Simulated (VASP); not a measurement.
Method: LDA (Ceperley-Alder, Perdew-Zunger), VASP's LDA PAW potentials (set 64) (plane waves; VASP).

VASP ran on this input.

**INCAR**
```
SYSTEM = BaZrO3
PREC = Accurate
ENCUT = 520
EDIFF = 1E-7
NELM = 100
ALGO = Normal
LREAL = .FALSE.
LASPH = .TRUE.
ISMEAR = 0
SIGMA = 0.05
LMAXMIX = 4
LWAVE = .FALSE.
LCHARG = .FALSE.
ISIF = 2
```

File POSCAR:
```
BaZrO3
1.0
  4.1598020681   0.0000000000   0.0000000000
  0.0000000000   4.1598020681   0.0000000000
  0.0000000000   0.0000000000   4.1598020681
Ba Zr O
1 1 3
Direct
  0.0000000000   0.0000000000   0.0000000000
  0.5000000000   0.5000000000   0.5000000000
  0.5000000000   0.0000000000   0.5000000000
  0.0000000000   0.5000000000   0.5000000000
  0.5000000000   0.5000000000   0.0000000000
```

### KPOINTS
```
K-points
0
G
  5 5 5
0 0 0
```

POTCAR, in this order: Ba_sv Zr_sv O (LDA.64 set). Program: vasp_std.

The resulting files:

File OSZICAR:
```
       N       E                     dE             d eps       ncg     rms          rms(c)
DAV:   1     0.327121765026E+03    0.32712E+03   -0.22665E+04   480   0.165E+03
DAV:   2    -0.331398850281E+02   -0.36026E+03   -0.35527E+03   632   0.395E+02
DAV:   3    -0.525232168229E+02   -0.19383E+02   -0.19369E+02   768   0.916E+01
DAV:   4    -0.530657886646E+02   -0.54257E+00   -0.54249E+00   656   0.118E+01
DAV:   5    -0.530744528350E+02   -0.86642E-02   -0.86640E-02   688   0.124E+00    0.321E+01
DAV:   6    -0.459025575436E+02    0.71719E+01   -0.45659E+01   576   0.440E+01    0.148E+01
DAV:   7    -0.458013511640E+02    0.10121E+00   -0.36008E+00   680   0.109E+01    0.849E+00
DAV:   8    -0.457444630756E+02    0.56888E-01   -0.33769E-01   672   0.442E+00    0.718E-01
DAV:   9    -0.457402916052E+02    0.41715E-02   -0.55753E-02   656   0.133E+00    0.452E-01
DAV:  10    -0.457402092529E+02    0.82352E-04   -0.13395E-02   664   0.100E+00    0.223E-01
DAV:  11    -0.457399029079E+02    0.30635E-03   -0.22098E-03   632   0.409E-01    0.322E-02
DAV:  12    -0.457398972294E+02    0.56785E-05   -0.97100E-05   696   0.731E-02    0.192E-02
DAV:  13    -0.457398977498E+02   -0.52037E-06   -0.32915E-06   648   0.144E-02    0.193E-03
DAV:  14    -0.457398977582E+02   -0.84510E-08   -0.23520E-07   560   0.364E-03
   1 F= -.45739898E+02 E0= -.45739898E+02  d E =-.743269E-25
```

OUTCAR:
```
------------------------ aborting loop because EDIFF is reached ----------------------------------------
  FORCE on cell =-STRESS in cart. coord.  units (eV):
  Direction    XX          YY          ZZ          XY          YZ          ZX
  --------------------------------------------------------------------------------------
  Total       -0.0326479     -0.0326479     -0.0326479     -0.0000000      0.0000000      0.0000000
  in kB       -0.7266887     -0.7266887     -0.7266887     -0.0000000      0.0000000      0.0000000
  external PRESSURE =      -0.7266887 kB  Pullay stress =       0.0000000 kB
  volume of cell :       71.98
      direct lattice vectors                 reciprocal lattice vectors
     4.159802068  0.000000000  0.000000000     0.240396053  0.000000000  0.000000000
     0.000000000  4.159802068  0.000000000     0.000000000  0.240396053  0.000000000
     0.000000000  0.000000000  4.159802068     0.000000000  0.000000000  0.240396053
 POSITION                                       TOTAL-FORCE (eV/Angst)
 -----------------------------------------------------------------------------------
      0.00000      0.00000      0.00000         0.000000      0.000000      0.000000
      2.07990      2.07990      2.07990         0.000000      0.000000      0.000000
      2.07990      0.00000      2.07990         0.000000      0.000000      0.000000
      0.00000      2.07990      2.07990         0.000000      0.000000      0.000000
      2.07990      2.07990      0.00000         0.000000      0.000000      0.000000
 -----------------------------------------------------------------------------------
    total drift:                                0.000000     -0.000000     -0.000000
  FREE ENERGIE OF THE ION-ELECTRON SYSTEM (eV)
  ---------------------------------------------------
  free  energy   TOTEN  =       -45.7398977582 eV

  energy  without entropy=      -45.7398977582  energy(sigma->0) =      -45.73989776
```
(Selected blocks of OUTCAR.)

**OUTCAR**
```
 val. band max:        3.5263694940   @ k =   0.4000   0.4000   0.4000

 cond. band min:       6.7504435388   @ k =   0.0000   0.0000   0.0000


 Fermi energy:         3.8853414806

 k-point     1 :       0.0000    0.0000    0.0000
  band No.  band energies     occupation
      1     -42.8870      2.00000
      2     -21.4319      2.00000
      3     -21.2579      2.00000
      4     -21.2579      2.00000
      5     -21.2579      2.00000
      6     -12.4588      2.00000
      7     -12.1744      2.00000
      8     -12.1744      2.00000
      9      -6.6081      2.00000
     10      -6.6081      2.00000
     11      -6.6081      2.00000
     12       2.2212      2.00000
     13       2.2212      2.00000
     14       2.2212      2.00000
     15       2.5989      2.00000
     16       2.5989      2.00000
     17       2.5989      2.00000
     18       3.4462      2.00000
     19       3.4462      2.00000
     20       3.4462      2.00000
     21       6.7504      0.00000
     22       6.7504      0.00000
     23       6.7504      0.00000
     24       8.1775      0.00000

 k-point     2 :       0.2000    0.0000    0.0000
  band No.  band energies     occupation
      1     -42.8857      2.00000
      2     -21.5409      2.00000
      3     -21.2551      2.00000
      4     -21.2551      2.00000
      5     -21.2215      2.00000
      6     -12.4980      2.00000
      7     -12.1648      2.00000
      8     -11.8687      2.00000
      9      -6.5817      2.00000
     10      -6.5817      2.00000
     11      -6.5190      2.00000
     12       1.5522      2.00000
     13       2.0639      2.00000
     14       2.0639      2.00000
     15       2.2517      2.00000
     16       2.2517      2.00000
     17       2.3047      2.00000
     18       2.5676      2.00000
     19       3.3357      2.00000
     20       3.3357      2.00000
     21       6.8944      0.00000
     22       7.6380      0.00000
     23       7.6380      0.00000
     24       8.8114      0.00000
...
```

Unless said otherwise, spin-orbit coupling is left out, though it shifts the bands of the heavy elements here.

The compound is BaZrO3 in the cubic perovskite structure. It was relaxed first. The band edges printed are the extremes on the 5×5×5 mesh, which misses the zone corner R, where the valence band of cubic BaZrO3 peaks.
